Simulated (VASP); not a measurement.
Calculation: HSE06 screened hybrid, VASP's PBE PAW potentials (set 64) (plane waves; VASP).

VASP ran on this input.

### INCAR
```
HFSCREEN  =  0.2   ! 1/Angstrom
SIGMA  =  0.05   ! width (eV)
GGA  =  PE   ! PBE
PREC  =  Normal
PRECFOCK  =  Fast
SYSTEM  =  HSi64
AEXX  =  0.25
LCHARG  =  .False.
ISYM  =  0
ISMEAR  =  0
LWAVE  =  .False.
NELECT  =  256.0
LHFCALC  =  .True.
NELM  =  50
ISIF  =  0
ENCUT  =  400   ! plane-wave cut-off (eV)
ALGO  =  Normal
NELMIN  =  4
LREAL  =  Auto   ! projection in real space or not
LASPH  =  .True.
EDIFF  =  1E-5   ! SCF stop (eV)
```

**POSCAR**
```
HSi64
1
   10.9370747000     0.0000000000     0.0000000000
    0.0000000000    10.9370747000     0.0000000000
    0.0000000000     0.0000000000    10.9370747000
Si H
64 1
Direct
  0.4992088642   0.0025662814   0.0027259468
  0.6197812640   0.1293878940   0.1294735708
  0.7465291016   0.2499816432   0.0028884707
  0.8763447346   0.3738873006   0.1227443307
  0.7467437291   0.0028091238   0.2500205454
  0.8765197954   0.1228184016   0.3739126264
  0.9990789666   0.0003616957   0.0001358220
  0.1251162183   0.1245247946   0.1245536880
  0.2487161704   0.2484447584   0.9974761366
  0.3722413979   0.3768819231   0.1172824787
  0.5007037497   0.5007937869   0.9979894274
  0.6248447248   0.6243996625   0.1249403660
  0.7492068487   0.7498830338   0.0001305848
  0.8737039157   0.8755281989   0.1235297379
  0.2486214499   0.9972693618   0.2485027509
  0.3719478613   0.1170372336   0.3774661244
  0.4754018603   0.2743658064   0.2747853813
  0.6333766197   0.3772343272   0.3770846304
  0.7526870378   0.5010515976   0.2484465933
  0.8766008521   0.6242852276   0.3744061683
  0.5006946277   0.9976248620   0.5011492413
  0.6248371921   0.1251462911   0.6243331442
  0.7527477582   0.2486648150   0.5009013201
  0.8767672150   0.3742906718   0.6243854552
  0.7491437819   0.0004185347   0.7497746327
  0.8733662207   0.1236954921   0.8756425009
  0.0001811738   0.5004263126   0.9994452927
  0.1238018262   0.6256248551   0.1248098724
  0.2485463932   0.7494319777   0.9994284985
  0.3752573302   0.8730528759   0.1227446857
  0.9993631573   0.2505305440   0.2504637394
  0.1279554552   0.3734335223   0.3730475146
  0.2498519689   0.5005148390   0.2489468698
  0.3773698624   0.6218207872   0.3732241311
  0.4992895413   0.7508944771   0.2506083932
  0.6266395495   0.8737469415   0.3743935584
  0.0005432559   0.9996262091   0.5003057993
  0.1240705186   0.1251405654   0.6253561362
  0.2498935716   0.2496896732   0.5004383553
  0.3771002325   0.3737192520   0.6225369391
  0.5018192756   0.5001777836   0.5004090091
  0.6253894998   0.6260055263   0.6261125864
  0.7501900550   0.7496854013   0.5005404699
  0.8757802116   0.8743106738   0.6235408320
  0.2487948244   0.9994936483   0.7490749110
  0.3752908457   0.1227049974   0.8731823500
  0.4992820458   0.2507324647   0.7510543063
  0.6267267888   0.3745019171   0.8738107215
  0.7503220082   0.5004782732   0.7496578105
  0.8758437071   0.6237483169   0.8738729310
  0.9973336599   0.7524886771   0.2505666525
  0.1257729297   0.8730524292   0.3743634784
  0.0009121183   0.4992397348   0.4992794945
  0.1259917466   0.6239323308   0.6237673047
  0.2508857419   0.7485690397   0.4990970590
  0.3753891036   0.8729204735   0.6243160825
  0.9972986279   0.2502740739   0.7525617612
  0.1255788151   0.3741878266   0.8732667515
  0.2504202564   0.4994804255   0.7492038081
  0.3753055420   0.6242120056   0.8736200270
  0.4992121618   0.7524047053   0.7528154709
  0.6260676624   0.8759967411   0.8757574190
  0.9993584326   0.7503430668   0.7499897813
  0.1255353443   0.8741757464   0.8737582938
  0.3896858015   0.3618551695   0.3616722271
```

**KPOINTS**
```
Automatic mesh
0
Gamma
1 1 1
0 0 0
```

POTCAR, in this order: Si H (PBE.64 set). Program: vasp_gam. Read from the step before: WAVECAR.

The resulting files:

### OUTCAR
```
 ion  position               nearest neighbor table
   1  0.499  0.003  0.003-  30 2.36  46 2.36   2 2.36  62 2.40
   2  0.620  0.129  0.129-   3 2.36   5 2.36   1 2.36  17 2.74
   3  0.747  0.250  0.003-  48 2.36   4 2.36   2 2.36  26 2.40
   4  0.876  0.374  0.123-  27 2.36   3 2.36  31 2.36  19 2.38
   5  0.747  0.003  0.250-  36 2.36   6 2.36   2 2.36  14 2.40
   6  0.877  0.123  0.374-  37 2.36   5 2.36  31 2.36  23 2.38
   7  0.999  0.000  0.000-  26 2.36  14 2.36   8 2.37  64 2.39
   8  0.125  0.125  0.125-   7 2.37   9 2.37  15 2.37  31 2.38
   9  0.249  0.248  0.997-  10 2.35  58 2.36   8 2.37  46 2.38
  10  0.372  0.377  0.117-  17 2.34  11 2.35   9 2.35  33 2.39
  11  0.501  0.501  0.998-  10 2.35  60 2.36  12 2.37  48 2.38
  12  0.625  0.624  0.125-  13 2.37  11 2.37  19 2.37  35 2.39
  13  0.749  0.750  0.000-  14 2.36  62 2.36  12 2.37  50 2.39
  14  0.874  0.876  0.124-  13 2.36   7 2.36  51 2.36   5 2.40
  15  0.249  0.997  0.249-  16 2.35  52 2.35   8 2.37  30 2.38
  16  0.372  0.117  0.377-  17 2.35  21 2.35  15 2.35  39 2.39
  17  0.475  0.274  0.275-  65 1.64  10 2.34  16 2.35  18 2.35   2 2.74
  18  0.633  0.377  0.377-  17 2.35  23 2.35  19 2.35  41 2.39
  19  0.753  0.501  0.248-  18 2.35  20 2.36  12 2.37   4 2.38
  20  0.877  0.624  0.374-  51 2.35  19 2.36  53 2.36  43 2.39
  21  0.501  0.998  0.501-  16 2.35  56 2.36  22 2.37  36 2.38
  22  0.625  0.125  0.624-  25 2.36  21 2.37  23 2.37  47 2.39
  23  0.753  0.249  0.501-  18 2.35  24 2.36  22 2.37   6 2.38
  24  0.877  0.374  0.624-  57 2.35  23 2.36  53 2.36  49 2.39
...
```

**OSZICAR**
```
       N       E                     dE             d eps       ncg     rms          rms(c)
DAV:   1    -0.404756321140E+03   -0.40476E+03   -0.12497E+01   322   0.805E+00    0.195E+01
DAV:   2    -0.404852872121E+03   -0.96551E-01   -0.30260E-01   372   0.121E+00    0.127E+01
DAV:   3    -0.404838626337E+03    0.14246E-01   -0.18129E-02   356   0.260E-01    0.753E+00
DAV:   4    -0.404832927147E+03    0.56992E-02   -0.42634E-03   347   0.123E-01    0.434E+00
DAV:   5    -0.404830807632E+03    0.21195E-02   -0.73391E-04   363   0.590E-02    0.249E+00
DAV:   6    -0.404830042523E+03    0.76511E-03   -0.42224E-04   355   0.431E-02    0.142E+00
DAV:   7    -0.404829821526E+03    0.22100E-03   -0.16106E-04   347   0.243E-02    0.804E-01
DAV:   8    -0.404829746327E+03    0.75199E-04   -0.26260E-05   219   0.115E-02    0.464E-01
DAV:   9    -0.404829725292E+03    0.21035E-04   -0.16808E-05   195   0.917E-03    0.262E-01
DAV:  10    -0.404829722063E+03    0.32289E-05   -0.63564E-06   195   0.537E-03
   1 F= -.40482972E+03 E0= -.40482972E+03  d E =-.306360E-11
```

OUTCAR:
```
------------------------ aborting loop because EDIFF is reached ----------------------------------------
  volume of cell :     1308.29
      direct lattice vectors                 reciprocal lattice vectors
    10.937074700  0.000000000  0.000000000     0.091432127  0.000000000  0.000000000
     0.000000000 10.937074700  0.000000000     0.000000000  0.091432127  0.000000000
     0.000000000  0.000000000 10.937074700     0.000000000  0.000000000  0.091432127
 POSITION                                       TOTAL-FORCE (eV/Angst)
 -----------------------------------------------------------------------------------
      5.45988      0.02807      0.02981        -0.061302      0.043966      0.035434
      6.77859      1.41513      1.41606         0.179130     -0.173978     -0.164786
      8.16484      2.73407      0.03159        -0.026879      0.071952      0.030294
      9.58465      4.08923      1.34246        -0.004351      0.030019      0.031131
      8.16719      0.03072      2.73449        -0.029842      0.029393      0.062866
      9.58656      1.34327      4.08951        -0.011621      0.029278      0.021265
     10.92700      0.00396      0.00149         0.003302     -0.002881      0.013496
      1.36841      1.36194      1.36225        -0.022803      0.005111      0.012332
      2.72023      2.71726     10.90947         0.006736     -0.035367     -0.002317
      4.07123      4.12199      1.28273        -0.018940      0.032093     -0.037374
      5.47623      5.47722     10.91508         0.034604      0.002478     -0.016670
      6.83397      6.82911      1.36648         0.007274      0.025795      0.000847
      8.19413      8.20153      0.00143         0.008019      0.008867      0.012001
      9.55576      9.57572      1.35105        -0.007238      0.016802     -0.057499
      2.71919     10.90721      2.71789         0.016139      0.014221     -0.022961
      4.06802      1.28004      4.12838        -0.008343     -0.034633      0.017037
      5.19951      3.00076      3.00535        -0.251703      0.256407      0.250756
      6.92729      4.12584      4.12420         0.030350      0.021761      0.034137
      8.23219      5.48004      2.71728        -0.004880     -0.014066     -0.018871
      9.58745      6.82785      4.09491        -0.006314      0.003675      0.017274
      5.47613     10.91110      5.48111         0.034676     -0.002260     -0.011462
      6.83389      1.36873      6.82838        -0.006861      0.003379      0.017260
      8.23286      2.71967      5.47840        -0.002679     -0.030888     -0.007755
      9.58927      4.09365      6.82895        -0.010096      0.017610     -0.001039
      8.19344      0.00458      8.20034        -0.003086      0.009288      0.005274
      9.55207      1.35287      9.57697         0.010057     -0.065789      0.013984
      0.00198      5.47320     10.93101         0.021395     -0.008773      0.001208
      1.35403      6.84251      1.36505        -0.005199      0.008419     -0.014404
      2.71837      8.19659     10.93082         0.016993     -0.009682     -0.000645
      4.10422      9.54864      1.34247        -0.024600      0.016850      0.035763
     10.93011      2.74007      2.73934         0.033620     -0.038363     -0.041810
      1.39946      4.08427      4.08005        -0.035360     -0.008867     -0.001917
      2.73265      5.47417      2.72275        -0.027559     -0.000089     -0.055856
      4.12732      6.80090      4.08198        -0.009271      0.026500     -0.011863
      5.46077      8.21259      2.74092         0.042731     -0.042083     -0.043870
      6.85360      9.55624      4.09477        -0.024711      0.006208      0.014526
      0.00594     10.93299      5.47188         0.010525     -0.002641      0.000497
      1.35697      1.36867      6.83957        -0.007206     -0.019606      0.019779
      2.73310      2.73087      5.47333        -0.020815     -0.066424      0.003731
      4.12437      4.08740      6.80873        -0.005790     -0.024908      0.004214
      5.48843      5.47048      5.47301         0.031374      0.018063      0.008845
      6.83993      6.84667      6.84784         0.010752      0.004243      0.000560
      8.20488      8.19937      5.47445         0.004955     -0.007729     -0.011066
      9.57847      9.56240      6.81971        -0.003825     -0.005496      0.028102
      2.72109     10.93154      8.19269         0.018606      0.002529     -0.008850
      4.10458      1.34203      9.55006        -0.016869      0.033391      0.007986
      5.46069      2.74228      8.21434         0.039816     -0.045370     -0.037415
      6.85456      4.09596      9.55693        -0.030372      0.011487      0.001768
      8.20633      5.47377      8.19906        -0.000875     -0.009920     -0.014143
      9.57917      6.82198      9.55761        -0.004940      0.029623      0.007877
     10.90791      8.23002      2.74047         0.011792     -0.013307      0.026852
      1.37559      9.54864      4.09444        -0.000354      0.002336      0.017122
      0.00998      5.46022      5.46066         0.036526      0.021422      0.018820
      1.37798      6.82399      6.82219        -0.009915      0.002707      0.009909
      2.74396      8.18716      5.45866        -0.019943     -0.036507      0.019466
      4.10566      9.54720      6.82819        -0.017487      0.009868      0.000038
     10.90753      2.73727      8.23082         0.020396      0.040044     -0.014146
      1.37346      4.09252      9.55098        -0.002419      0.023446      0.003265
      2.73887      5.46285      8.19410        -0.008413      0.007474     -0.053582
      4.10474      6.82705      9.55485        -0.021915      0.000005     -0.000432
      5.45992      8.22911      8.23360        -0.026307     -0.018857     -0.024730
      6.84735      9.58084      9.57822         0.061171     -0.001761      0.012043
     10.93006      8.20656      8.20269         0.029342     -0.027071     -0.021330
      1.37299      9.56093      9.55636        -0.021030      0.001258      0.009392
      4.26202      3.95764      3.95564         0.101834     -0.140651     -0.130353
 -----------------------------------------------------------------------------------
    total drift:                               -0.009116     -0.025460     -0.041196
  FREE ENERGIE OF THE ION-ELECTRON SYSTEM (eV)
  ---------------------------------------------------
  free  energy   TOTEN  =      -404.8297220627 eV

  energy  without entropy=     -404.8297220627  energy(sigma->0) =     -404.82972206

  exchange ACFDT corr.  =         0.00000000  see jH, gK, PRB 81, 115126
```
(Selected blocks of OUTCAR.)

**OUTCAR**
```
 val. band max:        5.1837493286   @ k =   0.0000   0.0000   0.0000

 cond. band min:       5.7343486465   @ k =   0.0000   0.0000   0.0000


 Fermi energy:         5.4266089547

 k-point     1 :       0.0000    0.0000    0.0000
  band No.  band energies     occupation
      1      -7.8773      2.00000
      2      -6.8492      2.00000
      3      -6.6878      2.00000
      4      -6.6866      2.00000
      5      -6.6681      2.00000
      6      -6.6676      2.00000
      7      -6.6205      2.00000
      8      -5.8383      2.00000
      9      -5.6518      2.00000
     10      -5.6507      2.00000
     11      -5.6389      2.00000
     12      -5.6380      2.00000
     13      -5.6351      2.00000
     14      -5.6324      2.00000
     15      -5.6218      2.00000
     16      -5.6206      2.00000
     17      -5.5975      2.00000
     18      -5.5966      2.00000
     19      -5.5145      2.00000
     20      -5.3443      2.00000
     21      -5.3226      2.00000
     22      -5.3224      2.00000
     23      -5.2719      2.00000
     24      -3.4658      2.00000
     25      -3.3504      2.00000
     26      -3.3495      2.00000
     27      -3.2978      2.00000
     28      -3.2972      2.00000
     29      -3.2557      2.00000
     30      -3.2131      2.00000
     31      -3.1830      2.00000
     32      -3.1809      2.00000
     33      -3.1800      2.00000
     34      -3.1619      2.00000
     35      -3.1616      2.00000
     36      -3.1250      2.00000
     37      -3.1247      2.00000
     38      -3.1228      2.00000
     39      -3.1078      2.00000
     40      -3.1062      2.00000
     41      -2.9873      2.00000
     42      -2.5241      2.00000
     43      -2.3287      2.00000
     44      -2.3283      2.00000
     45      -2.1880      2.00000
     46      -1.0141      2.00000
     47      -0.7667      2.00000
     48      -0.7657      2.00000
     49      -0.7526      2.00000
     50      -0.7419      2.00000
     51      -0.7411      2.00000
...
```

The cell is charged, with a uniform compensating background. The supercell is sampled at Γ alone, which is coarse: total energies, pressure and levels can be off, energies of defects by several tenths of an eV.

The cell is a supercell with a defect, built from Si (diamond): H_i, charge +1. The cell's shape comes from a PBE relaxation. The run is not spin-polarised, so no state with unpaired spins was tried.
